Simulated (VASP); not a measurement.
Given:

```
CsSnI3
1.0
    6.17630     0.00000     0.00000
    0.00000     6.17630     0.00000
    0.00000     0.00000     6.17630
Cs Sn I
1 1 3
Direct
  0.00000   0.00000   0.00000
  0.50000   0.50000   0.50000
  0.50000   0.00000   0.50000
  0.00000   0.50000   0.50000
  0.50000   0.50000   0.00000
```

Calculation: vdW-DF-cx, VASP's PBE PAW potentials (set 64) (plane waves; VASP). Settings: 520 eV cut-off, 4×4×4 Γ-centred mesh, tetrahedra with Blöchl corrections, potentials Cs_sv Sn_d I.

Unless said otherwise, spin-orbit coupling is left out, though it shifts the bands of the heavy elements here.

Question: Tabulate the total density of states (states/eV per cell) against energy (eV; zero at the valence-band maximum or, without a gap, the Fermi level).

Answer: 
(E (eV), DOS (states/eV)): (-9.90, 0.00); (-9.30, 0.00); (-8.79, 0.00); (-8.19, 0.95); (-7.68, 2.11); (-7.07, 0.56); (-6.47, 0.02); (-5.96, 0.00); (-5.36, 0.00); (-4.75, 2.39); (-4.24, 2.81); (-3.64, 5.06); (-3.03, 3.48); (-2.53, 7.54); (-1.92, 4.50); (-1.41, 1.50); (-0.81, 0.36); (-0.20, 0.02); (0.30, 0.03); (0.91, 1.28); (1.42, 1.33); (2.02, 1.30); (2.63, 4.21); (3.13, 2.05); (3.74, 4.41)
Within 2 eV below the valence-band maximum the largest weight inside VASP's projection spheres is I p, then Sn s.

The compound is CsSnI3 in the cubic perovskite structure, the ideal cubic form; the compound distorts at low or room temperature. It was relaxed first.
